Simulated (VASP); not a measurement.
# H2CO in VASP: further runs, part 2 of 2

VASP 6.6.1. The steps go on from the part before.

## (3) Single point, LDA

Contents of INCAR:

```
PREC = Accurate ; ENCUT = 520
EDIFF = 1E-7 ; ISMEAR = -1
SIGMA = 0.05 ; LREAL = Auto
LASPH = T ; NELM = 100
ALGO = Normal ; ISIF = 2
LWAVE = F ; LCHARG = F
NBANDS = 70
```

Contents of KPOINTS:

```
Automatic mesh
0
Gamma
  1 1 1
```

Contents of POSCAR:

```
H2CO
1.0
    7.6012920000      0.0000000000      0.0000000000
    0.0000000000      7.6012920000      0.0000000000
    0.0000000000      0.0000000000      7.6012920000
O C H
8 8 16
Direct
    1.0059342543      0.3461253692      0.4587114927
    0.2924897504      0.2909373828      0.7119052919
    0.5811117373      0.7630413356      0.9991854016
    0.3477040482      0.4426747453      0.2021630007
   -0.0741058231      0.0238643641     -0.0831174490
    0.2120823671      0.8355947910      0.3179985718
    0.5823878362      0.5014016038      0.4712225237
    0.6978550489      0.0711194886      0.2604557225
    0.9239350363      0.2578114352      0.5617992310
    0.3214190430      0.2425903386      0.5675350980
    0.7041829205      0.7083137972      0.9130553069
    0.2523518370      0.3733970488      0.0953522112
   -0.0270085664      0.0970361354      0.0472419689
    0.2193048234      0.6971314876      0.3955248660
    0.6322214697      0.5236478220      0.3193404490
    0.5456440826      0.0562535948      0.2184102387
    0.9867796159      0.1872444842      0.6848835698
    0.7786571020      0.2510494269      0.5575499534
    0.3354561304      0.0975360505      0.5506169214
    0.2919240571      0.3534925378      0.4609347990
    0.7091689150      0.6997889306      0.7759865033
    0.8214919253      0.6692020251      0.9975935670
    0.1292280312      0.4392016515      0.0568982220
    0.2764135360      0.2259352752      0.0813282795
    0.0454264880      0.0391643947      0.1484747593
   -0.0891427405      0.2328946184      0.0526357888
    0.1136517318      0.6095279592      0.4490683952
    0.3379162384      0.6262224895      0.3965115404
    0.6117249541      0.6394176148      0.2439848384
    0.7086426886      0.4268747997      0.2359861981
    0.4484763906      0.1596570688      0.2398276504
    0.5134258755     -0.0562141278      0.1312671583
```

Potentials or basis: VASP PAW LDA potentials, release 64 (O, C, H).

On the command line:

```sh
cat potpaw_LDA.64/O/POTCAR potpaw_LDA.64/C/POTCAR potpaw_LDA.64/H/POTCAR > POTCAR
mpirun -np 1 vasp_gam > vasp.out
```

OUTCAR:

```text
PREC = Accurate
   ENCUT = 520
   EDIFF = 1E-7
   ISMEAR = -1
   LREAL = Auto
   LASPH = T
   NELM = 100
   ISIF = 2

 ion  position               nearest neighbor table
   1  0.006  0.346  0.459-   9 1.21
   2  0.292  0.291  0.712-  10 1.18
   3  0.581  0.763  0.999-  11 1.22
   4  0.348  0.443  0.202-  12 1.21
   5  0.926  0.024  0.917-  13 1.19
   6  0.212  0.836  0.318-  14 1.21
   7  0.582  0.501  0.471-  15 1.23
   8  0.698  0.071  0.260-  16 1.21
   9  0.924  0.258  0.562-  18 1.11  17 1.18   1 1.21
  10  0.321  0.243  0.568-  19 1.12   2 1.18  20 1.19
  11  0.704  0.708  0.913-  21 1.04  22 1.14   3 1.22
  12  0.252  0.373  0.095-  23 1.10  24 1.14   4 1.21
  13  0.973  0.097  0.047-  25 1.04  26 1.14   5 1.19
  14  0.219  0.697  0.396-  28 1.05  27 1.12   6 1.21
  15  0.632  0.524  0.319-  29 1.06  30 1.13   7 1.23
  16  0.546  0.056  0.218-  31 1.09  32 1.11   8 1.21
  17  0.987  0.187  0.685-   9 1.18
  18  0.779  0.251  0.558-   9 1.11
  19  0.335  0.098  0.551-  10 1.12
  20  0.292  0.353  0.461-  10 1.19
  21  0.709  0.700  0.776-  11 1.04
[... 237 lines left out ...]
 Fermi energy:        -1.3986405789

 k-point     1 :       0.0000    0.0000    0.0000
  band No.  band energies     occupation
      1     -24.1651      2.00000
      2     -23.8003      2.00000
      3     -23.7483      2.00000
      4     -23.6677      2.00000
      5     -23.5952      2.00000
      6     -23.4082      2.00000
[... 52 lines left out ...]
     59       3.6175      0.00000
     60       3.7968      0.00000
 [bands above 60 left out]

------------------------ aborting loop because EDIFF is reached ----------------------------------------

  FORCE on cell =-STRESS in cart. coord.  units (eV):
  Direction    XX          YY          ZZ          XY          YZ          ZX
  --------------------------------------------------------------------------------------
  -------------------------------------------------------------------------------------
  Total        6.4539351      3.4869716      7.1802432     -1.2375466      5.2684378      2.2293776
  in kB       23.5436033     12.7202820     26.1931355     -4.5145023     19.2189737      8.1326480
  external PRESSURE =      20.8190069 kB  Pullay stress =       0.0000000 kB

 VOLUME and BASIS-vectors are now :
 -----------------------------------------------------------------------------
  energy-cutoff  :      520.00
  volume of cell :      439.20
      direct lattice vectors                 reciprocal lattice vectors
     7.601292000  0.000000000  0.000000000     0.131556583  0.000000000  0.000000000
     0.000000000  7.601292000  0.000000000     0.000000000  0.131556583  0.000000000
     0.000000000  0.000000000  7.601292000     0.000000000  0.000000000  0.131556583

 POSITION                                       TOTAL-FORCE (eV/Angst)
 -----------------------------------------------------------------------------------
      0.04511      2.63100      3.48680         0.175409      0.092936     -0.607007
      2.22330      2.21150      5.41140        -0.226649      1.092246      3.783088
      4.41720      5.80010      7.59510        -0.573223     -0.301522     -0.923060
      2.64300      3.36490      1.53670         0.524234      0.593200     -0.356576
      7.03799      0.18140      6.96949        -0.043812     -2.051523     -2.017429
      1.61210      6.35160      2.41720        -0.844552      1.026504      0.022993
[... 24 lines left out ...]
      3.40900      1.21360      1.82300        -0.538002      0.631929      0.660603
      3.90270      7.17399      0.99780        -0.598006     -0.105021      0.215326
 -----------------------------------------------------------------------------------
    total drift:                               -0.016390      0.003867      0.001017

  FREE ENERGIE OF THE ION-ELECTRON SYSTEM (eV)
  ---------------------------------------------------
  free  energy   TOTEN  =      -186.7400167051 eV

  energy  without entropy=     -186.7400167019  energy(sigma->0) =     -186.74001670
```

stdout:

```text
POSCAR found type information on POSCAR O C H
 POSCAR found :  3 types and      32 ions
 scaLAPACK will be used
 LDA part: xc-table for (Slater(with rela. corr.)+CA(PZ))
 , standard interpolation
 POSCAR, INCAR and KPOINTS ok, starting setup
 FFT: planning ... GRIDC
 FFT: planning ... GRID_SOFT
 FFT: planning ... GRID
 WAVECAR not read
 entering main loop
```

Wall time 31 s (1 thread of Intel Xeon 6975P-C (Granite Rapids), shared host); peak memory 0.35 GiB.

What came out:

| Item | Value |
| --- | --- |
| Free energy | -186.7400 eV |
| Pressure | 2.1 GPa |
| Largest force | 3.944 eV/Å |
| Band gap on the k mesh | 2.11 eV, direct |

Forces in eV/Å, atoms in the order of the input:
```
O    0.175  0.093 -0.607
O   -0.227  1.092  3.783
O   -0.573 -0.302 -0.923
O    0.524  0.593 -0.357
O   -0.044 -2.052 -2.017
O   -0.845  1.027  0.023
O    0.766 -0.164 -0.822
O    0.933  0.501  0.864
C    0.008 -0.502  1.886
C   -1.012  1.036 -2.835
C    0.701  0.291  3.851
C   -0.170 -1.493  1.292
C   -2.402  2.658 -0.830
C   -0.499 -0.592 -0.477
C    0.384 -1.450  1.043
C    0.220 -0.667 -1.372
H   -0.291  0.498 -1.253
H   -0.335 -0.048 -0.289
H    0.492 -0.140 -0.990
H    1.090 -1.872  0.342
H   -0.076 -0.119 -2.462
H    0.056 -0.181 -0.833
H   -0.157  0.074 -0.794
H   -0.504  0.533 -0.946
H    1.480 -1.014  1.919
H    0.859  0.133  1.040
H   -0.831  0.768  0.051
H    2.097 -0.605  0.630
H   -0.595  1.851 -0.495
H   -0.089 -0.473  0.703
H   -0.538  0.632  0.661
H   -0.598 -0.105  0.215
```

Stress tensor (GPa, compression positive):
```
 2.35 -0.45  0.81
-0.45  1.27  1.92
 0.81  1.92  2.62
```

Caveat: the standard files for N, O and F lose accuracy on very short bonds.

## (4) Single point, LDA

Contents of INCAR:

```
SYSTEM = H2CO
ALGO = Normal ; EDIFF = 1E-6
ENCUT = 520 ; GGA = CA
ISIF = 2 ; ISMEAR = -1
LASPH = .TRUE. ; LCHARG = .TRUE.
LELF = .TRUE. ; LREAL = Auto
LVHAR = .TRUE. ; LWAVE = .FALSE.
NBANDS = 70 ; NELM = 100
PREC = Accurate ; SIGMA = 0.05
```

Contents of KPOINTS:

```
k-points
0
G
  1 1 1
  0 0 0
```

Contents of POSCAR:

```
H2CO
1.0
    7.6012920000      0.0000000000      0.0000000000
    0.0000000000      7.6012920000      0.0000000000
    0.0000000000      0.0000000000      7.6012920000
O C H
8 8 16
Direct
    1.0042371744      0.3752388410      0.4351497088
    0.3308648056      0.3238396841      0.7125367635
    0.5420262766      0.7436367396      0.9825040269
    0.3458622560      0.4043523127      0.1754043918
   -0.0571744909      0.0122479179     -0.1309777338
    0.2253169593      0.8609062775      0.2917793449
    0.5791252329      0.5010464011      0.4774319945
    0.6851466830      0.1004697622      0.2227384503
    0.9398007602      0.2971600091      0.5599837501
    0.3629251448      0.2857672090      0.5619702545
    0.6875410128      0.7352960523      0.8998338703
    0.2550882140      0.3537161840      0.0579769860
   -0.0377962062      0.0944839377      0.0071566781
    0.1922436344      0.7695796978      0.4183367775
    0.6343921533      0.4695122882      0.3321145932
    0.5232926192      0.0813940577      0.2184760170
    1.0064736363      0.2556275959      0.6685047752
    0.7866557422      0.2940026511      0.5659169520
    0.4944159493      0.2395645372      0.5127417813
    0.2492339460      0.2777027905      0.4613820914
    0.6673996999      0.7441892773      0.7571739120
    0.8262279623      0.7123525843      0.9464049006
    0.1739967363      0.4550805310     -0.0163261719
    0.2576404117      0.2065043679     -0.0015786790
   -0.0105639936      0.0257982459      0.1405945200
   -0.0377435836      0.2435507016      0.0555826562
    0.0645942821      0.6945003560      0.4251250972
    0.2894113264      0.7478070833      0.5371586830
    0.6102515204      0.5773097521      0.2524833936
    0.6699255863      0.3323908620      0.3163935815
    0.4545411491      0.2046757314      0.2576404117
    0.4628555251     -0.0495310534      0.2100037730
```

On the command line:

```sh
cat potpaw_LDA.64/O/POTCAR potpaw_LDA.64/C/POTCAR potpaw_LDA.64/H/POTCAR > POTCAR
mpirun -np 1 vasp_gam > vasp.out
```

It took 31 s on 1 thread of Intel Xeon 6975P-C (Granite Rapids), shared host; peak memory 0.35 GiB.

Results (log left out):

```
Free energy            : -186.4150 eV
Pressure               : -0.5 GPa
Largest force          : 5.295 eV/Å
Band gap on the k mesh : 2.01 eV, direct
```

Forces on the atoms (eV/Å):
```
O    0.077 -0.500  0.279
O   -0.142  0.185  0.608
O    3.947 -0.232 -0.735
O    0.336  0.407  1.067
O    0.062  1.914  1.232
O   -0.053 -0.021  0.463
O   -0.429  1.020  2.849
O   -0.539 -0.773 -0.624
C   -3.580  2.348 -3.115
C   -0.604 -0.970 -0.901
C   -3.931  0.030  0.925
C   -0.548 -0.575 -2.253
C    0.355 -0.994  1.886
C    0.455 -0.527  0.661
C   -0.618 -0.937  1.455
C    2.150  0.520  1.286
H    2.177 -1.435  2.709
H    0.881 -0.398  0.117
H    0.009 -0.144  0.498
H    0.785  0.468  0.317
H    0.554  0.087 -0.667
H   -0.578  0.132  0.586
H   -0.005 -0.690  0.094
H   -0.040  1.492  0.876
H   -0.139 -0.246 -1.191
H   -0.382 -0.805 -1.861
H    0.196  0.067  0.086
H   -0.739  0.296 -1.129
H    0.512  1.632 -3.028
H    0.971 -0.623 -1.428
H   -0.859 -0.447 -0.475
H   -0.282 -0.281 -0.588
```

Stress tensor (GPa, compression positive):
```
-2.08 -0.47  0.32
-0.47 -0.22 -1.51
 0.32 -1.51  0.76
```

Levels at points of the mesh, in eV from the valence-band top:
| k point | band 46 | band 47 | band 48 | band 49 | band 50 | band 51 |
| --- | --- | --- | --- | --- | --- | --- |
| (0.00, 0.00, 0.00) | -0.72 | -0.43 | 0.00 | 2.01 | 2.07 | 2.26 |

Caveat: the standard files for N, O and F lose accuracy on very short bonds. Expect the measured gap to be larger: semilocal functionals such as LDA lack the derivative discontinuity.

## (5) Single point, LDA

Contents of INCAR:

```
SYSTEM = H2CO
  PREC = Accurate
  ENCUT = 520
  EDIFF = 1E-7
  ISMEAR = -1
  SIGMA = 0.05
  LREAL = Auto
  LASPH = .True.
  NELM = 100
  ALGO = Normal
  ISIF = 2
  LWAVE = .False.
  LCHARG = .False.
  GGA = CA
  NBANDS = 70
```

Contents of KPOINTS:

```
regular mesh
0
Gamma
  1 1 1
  0 0 0
```

Contents of POSCAR:

```
H2CO
1.0
    7.6012920000      0.0000000000      0.0000000000
    0.0000000000      7.6012920000      0.0000000000
    0.0000000000      0.0000000000      7.6012920000
O C H
8 8 16
Direct
    0.9768076269      0.4460031268      0.4521073523
    0.3231819012      0.3364559604      0.7236664504
    0.5684165271      0.7484648662      0.9872795309
    0.3410999078      0.4037603081      0.1709972463
   -0.0817624162      0.0236801849     -0.1601569838
    0.2387225751      0.8810739016      0.2740718288
    0.5633121317      0.4862989081      0.5065323106
    0.6787267217      0.1406339870      0.1743256278
    0.9197252257      0.3571892778      0.5674956310
    0.4059046804      0.3249842264      0.5788226528
    0.6837258719      0.7574107139      0.8686286489
    0.2924765948      0.3296939520      0.0423612196
   -0.0319287826      0.0956284800     -0.0309157969
    0.1208741882      0.8094413423      0.3676480262
    0.6125274493      0.4607637754      0.3511639863
    0.5598785049      0.0424269979      0.2086487402
    1.0209053935      0.3133940914      0.6629004648
    0.7746972488      0.3176039021      0.5810459590
    0.5174515069      0.2275402655      0.5798487941
    0.3427575207      0.3584653767      0.4518573948
    0.6708991050      0.8480531994      0.7478597060
    0.8029950698      0.6693335817      0.8772192938
    0.1991898219      0.3771595671     -0.0727244789
    0.3528873776      0.1848238431     -0.0094194513
   -0.0044203012      0.0058542679      0.0870115238
    0.0333495937      0.2423403811     -0.0339284427
    0.0052096407      0.7391638158      0.2863723693
    0.0928000135      0.8621823764      0.4940344352
    0.6873699892      0.5635357779      0.2679281364
    0.6359182097      0.3410078181      0.2974757449
    0.4676441847      0.0547670054      0.3197482744
    0.4937713220     -0.0315341129      0.0994436209
```

On the command line:

```sh
cat potpaw_LDA.64/O/POTCAR potpaw_LDA.64/C/POTCAR potpaw_LDA.64/H/POTCAR > POTCAR
mpirun -np 1 vasp_gam > vasp.out
```

Run time: 33 s. Hardware: 1 thread of Intel Xeon 6975P-C (Granite Rapids), shared host; peak memory 0.36 GiB.

It converged, with:

* Free energy: -185.9223 eV
* Pressure: -1.1 GPa
* Largest force: 5.947 eV/Å
* Band gap on the k mesh: 1.93 eV, direct

Forces on the atoms (eV/Å):
```
O   -0.236  1.348 -2.137
O    0.826  0.668 -2.117
O    2.345  0.214 -2.476
O    0.460  1.125  1.416
O   -1.137 -0.425 -2.120
O   -2.041 -1.880  2.346
O    0.537  1.675 -1.645
O    1.825  0.326  0.237
C   -0.182 -1.218  1.629
C   -0.766 -1.553  1.861
C   -2.012 -0.129  1.503
C    0.038 -2.685 -3.385
C    2.341  0.733  1.824
C    0.379  1.815 -5.651
C    1.388  4.175  1.835
C   -2.481  0.364 -1.739
H   -0.098 -0.466  0.740
H    0.682  0.125  0.095
H   -0.227 -0.208 -0.403
H   -0.683 -0.504 -0.047
H    0.008 -0.673  0.894
H   -0.189  0.372 -0.140
H    0.717  0.160  1.689
H   -0.875  1.842  1.023
H   -0.310  1.014  0.007
H   -1.311 -1.663  0.230
H    1.498  0.119  1.425
H    0.017 -0.111  1.936
H   -1.182 -0.045  0.923
H   -0.236 -3.716 -1.184
H    0.360 -0.051  1.170
H    0.546 -0.749  0.259
```

Stress tensor (GPa, compression positive):
```
-2.96  0.06  1.33
 0.06  0.73  1.84
 1.33  1.84 -1.15
```

Levels at points of the mesh, in eV from the valence-band top:
```
           k point  band 46  band 47  band 48  band 49  band 50  band 51
(0.00, 0.00, 0.00)    -0.55    -0.35     0.00     1.93     1.96     2.39
```

Caveat: the standard files for N, O and F lose accuracy on very short bonds. As with any semilocal functional, this LDA gap is likely too small.
